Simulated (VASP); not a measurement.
Here is a VASP 6.6.1 calculation.

File INCAR:

```
SYSTEM = Li3Al4InSnPt2
  ALGO = Fast
  EDIFF = 1E-6
  ENCUT = 520
  GGA = PE
  ISIF = 2
  ISMEAR = -1
  LASPH = .TRUE.
  LCHARG = .FALSE.
  LREAL = .FALSE.
  LWAVE = .FALSE.
  NBANDS = 45
  NELM = 100
  PREC = Accurate
  SIGMA = 0.05
```

The input KPOINTS:

```
Automatic mesh
0
Gamma
  4 4 2
  0.5 0.5 0.5
```

File POSCAR:

```
Li3Al4InSnPt2
1.0
   -4.5770790000      0.0133710000      0.0384290000
   -2.3001190000      3.9766230000      0.0214000000
    0.0955740000     -0.0062760000    -11.2423380000
Li Sn In Pt Al
3 1 1 2 4
Direct
    0.4030638505      0.9380710432      0.8147311583
    0.9637798231      0.8846954206      0.5755031184
    0.7261705050      0.7183882146      0.1675785334
    0.0762606542      0.5891076248      0.8399635844
    0.7312498480      0.2690414263      0.7598574858
    0.2039041446      0.3824518296      0.3618776896
    0.9492851408      0.0988300768      0.0790070573
    0.5231937076      0.7244329504      0.4481127214
    0.3959823209      0.3647603313      0.0889105163
    0.2627876776      0.2948358072      0.5743445139
    0.8722882520      0.0574813951      0.3153607610
```

Potentials or basis: VASP PAW PBE potentials, release 64 (Li_sv, Sn_d, In_d, Pt, Al).

Command:

```sh
$ cat potpaw_PBE.64/Li_sv/POTCAR potpaw_PBE.64/Sn_d/POTCAR potpaw_PBE.64/In_d/POTCAR potpaw_PBE.64/Pt/POTCAR potpaw_PBE.64/Al/POTCAR > POTCAR
$ mpirun -np 1 vasp_std > vasp.out
```

**Question.** Predict the band gap on the k mesh.

**Answer.** None (metal or under the smearing width).

**Question.** What does it give for the largest force?

**Answer.** 3.401 eV/Å.

Forces on the atoms (eV/Å):
```
Li   0.099 -0.181 -0.252
Li   0.047  0.672  0.374
Li   0.493 -0.400  0.046
Sn   0.143  0.690 -1.546
In  -0.209  0.056  0.763
Pt  -0.059  0.568  0.164
Pt  -2.774 -1.909 -0.310
Al  -0.161 -0.682  0.770
Al   2.900  1.741 -0.360
Al   0.004 -0.949 -0.247
Al  -0.482  0.393  0.600
```

Caveat: the k mesh is coarse (spacing up to 0.40 Å⁻¹), so the values aren't converged. The run has no spin-orbit coupling, so splittings on Pt are missing.

Timing: the PBE single point behind this (11 atoms in its input) took 6.5 min on one MPI rank of Intel Xeon 6975P-C (Granite Rapids). The host was shared with other jobs.
